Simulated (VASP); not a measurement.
An input for Quantum ESPRESSO's pw.x (written as the equivalent of a VASP run, and not itself run):

```
&CONTROL
  calculation = 'vc-relax'
  pseudo_dir = './pseudo'
  outdir = './out'
  tprnfor = .true.
  tstress = .true.
  nstep = 40
  forc_conv_thr = 0.00078
/
&SYSTEM
  ibrav = 0
  nat = 3
  ntyp = 2
  ecutwfc = 76
  occupations = 'smearing'
  smearing = 'methfessel-paxton'
  degauss = 0.00735
  input_dft = 'pbe'
/
&ELECTRONS
  conv_thr = 7.3e-08
  electron_maxstep = 100
/
&IONS
/
&CELL
  press = 450
/
ATOMIC_SPECIES
  Al 26.982 Al.upf
  B 10.810 B.upf
CELL_PARAMETERS angstrom
     1.4316393   -2.4796713   -0.0000000
     1.4316393    2.4796713   -0.0000000
     0.0000000   -0.0000000    3.0375473
ATOMIC_POSITIONS crystal
  Al   0.0000000  0.0000000  0.0000000
  B    0.3333330  0.6666670  0.5000000
  B    0.6666670  0.3333330  0.5000000
K_POINTS automatic
  12 12 10 0 0 0
```

**Question.** Translate this input to VASP (INCAR, KPOINTS, POSCAR, choice of POTCAR).

**Answer.** This is not unique; one that fits is 
### INCAR
```
SYSTEM = AlB2
PREC = Accurate
ENCUT = 620
EDIFF = 1E-6
NELM = 100
ALGO = Normal
LREAL = .FALSE.
LASPH = .TRUE.
ISMEAR = 1
SIGMA = 0.1
GGA = PE
LWAVE = .FALSE.
LCHARG = .FALSE.
IBRION = 2
ISIF = 3
NSW = 40
EDIFFG = -0.02
PSTRESS = 450
```

### KPOINTS
```
Automatic mesh
0
Gamma
12 12 10
0 0 0
```

**POSCAR**
```
AlB2
1
    1.4316393090    -2.4796712663    -0.0000000000
    1.4316393090     2.4796712663    -0.0000000000
    0.0000000000    -0.0000000000     3.0375473004
Al B
1 2
Direct
  0.0000000000   0.0000000000   0.0000000000
  0.3333330000   0.6666670000   0.5000000000
  0.6666670000   0.3333330000   0.5000000000
```

POTCAR, in this order: Al B (PBE.64 set). Program: vasp_std.

The two are equivalent in intent, not identical: the potentials are each code's own (VASP's PAW set, PseudoDojo norm-conserving files in pw.x), so ENCUT and ecutwfc are chosen apart and not converted; conv_thr bounds pw.x's estimated SCF error, while EDIFF bounds the energy change between steps; forc_conv_thr acts on force components and is met together with etot_conv_thr.

The compound is AlB2 in the AlB2 type structure. It was relaxed first under an external pressure of 45 GPa.
